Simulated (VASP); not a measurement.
All values below come from PBE GGA, VASP's PBE PAW potentials (set 64) (plane waves; VASP 6.6.1).

The input files of a VASP run:

**INCAR**
```
! general
SYSTEM = Mg2Si
PREC   = Accurate
ENCUT  = 520   ! plane-wave cut-off (eV)
LREAL  = .FALSE.   ! projection in real space or not
LASPH  = .TRUE.   ! aspherical one-centre terms

! electronic loop
EDIFF  = 1E-6   ! SCF stop (eV)
NELM   = 100   ! most electronic steps
ALGO   = Normal   ! blocked Davidson

! smearing
ISMEAR = 0
SIGMA  = 0.05   ! width (eV)

! functional
GGA    = PE   ! PBE

! output
LWAVE  = .FALSE.
LCHARG = .TRUE.
```

**KPOINTS**
```
Automatic mesh
0
Gamma
6 6 6
0 0 0
```

File POSCAR:
```
Mg2Si
1
   -0.0000000000     3.1797975136     3.1797975136
    3.1797975136    -0.0000000000     3.1797975136
    3.1797975136     3.1797975136     0.0000000000
Mg Si
2 1
Direct
  0.2500000000   0.2500000000   0.2500000000
  0.7500000000   0.7500000000   0.7500000000
  1.0000000000   0.0000000000   0.0000000000
```

POTCAR, in this order: Mg Si (PBE.64 set). Program: vasp_std.

The run wrote:

File OSZICAR:
```
       N       E                     dE             d eps       ncg     rms          rms(c)
DAV:   1     0.357501175099E+01    0.35750E+01   -0.25863E+03   256   0.695E+02
DAV:   2    -0.921903332431E+01   -0.12794E+02   -0.12566E+02   384   0.625E+01
DAV:   3    -0.945825265660E+01   -0.23922E+00   -0.23922E+00   304   0.985E+00
DAV:   4    -0.945939685773E+01   -0.11442E-02   -0.11442E-02   440   0.859E-01
DAV:   5    -0.945939738729E+01   -0.52956E-06   -0.52971E-06   320   0.157E-02    0.351E+00
DAV:   6    -0.896511764462E+01    0.49428E+00   -0.12401E+00   272   0.464E+00    0.197E+00
DAV:   7    -0.889581758289E+01    0.69300E-01   -0.40316E-01   328   0.285E+00    0.919E-01
DAV:   8    -0.889572539954E+01    0.92183E-04   -0.10931E-02   288   0.779E-01    0.231E-01
DAV:   9    -0.889572274530E+01    0.26542E-05   -0.13542E-04   344   0.910E-02    0.159E-01
DAV:  10    -0.889580803641E+01   -0.85291E-04   -0.19384E-04   304   0.813E-02    0.604E-02
DAV:  11    -0.889580291430E+01    0.51221E-05   -0.75576E-06   304   0.149E-02    0.342E-02
DAV:  12    -0.889580111805E+01    0.17963E-05   -0.14349E-05   272   0.177E-02    0.500E-03
DAV:  13    -0.889580120689E+01   -0.88840E-07   -0.46625E-07   184   0.445E-03
   1 F= -.88958012E+01 E0= -.88957955E+01  d E =-.113443E-04
```

### OUTCAR
```
------------------------ aborting loop because EDIFF is reached ----------------------------------------
  FORCE on cell =-STRESS in cart. coord.  units (eV):
  Direction    XX          YY          ZZ          XY          YZ          ZX
  --------------------------------------------------------------------------------------
  Total       -0.0062276     -0.0062276     -0.0062276      0.0000000      0.0000000     -0.0000000
  in kB       -0.1551693     -0.1551693     -0.1551693      0.0000000      0.0000000     -0.0000000
  external PRESSURE =      -0.1551693 kB  Pullay stress =       0.0000000 kB
  volume of cell :       64.30
      direct lattice vectors                 reciprocal lattice vectors
     0.000000000  3.179797514  3.179797514    -0.157242717  0.157242717  0.157242717
     3.179797514  0.000000000  3.179797514     0.157242717 -0.157242717  0.157242717
     3.179797514  3.179797514  0.000000000     0.157242717  0.157242717 -0.157242717
  FREE ENERGIE OF THE ION-ELECTRON SYSTEM (eV)
  ---------------------------------------------------
  free  energy   TOTEN  =        -8.8958012069 eV

  energy  without entropy=       -8.8957898626  energy(sigma->0) =       -8.89579553
```
(Selected blocks of OUTCAR.)

The compound is Mg2Si in the antifluorite structure. It was relaxed first.
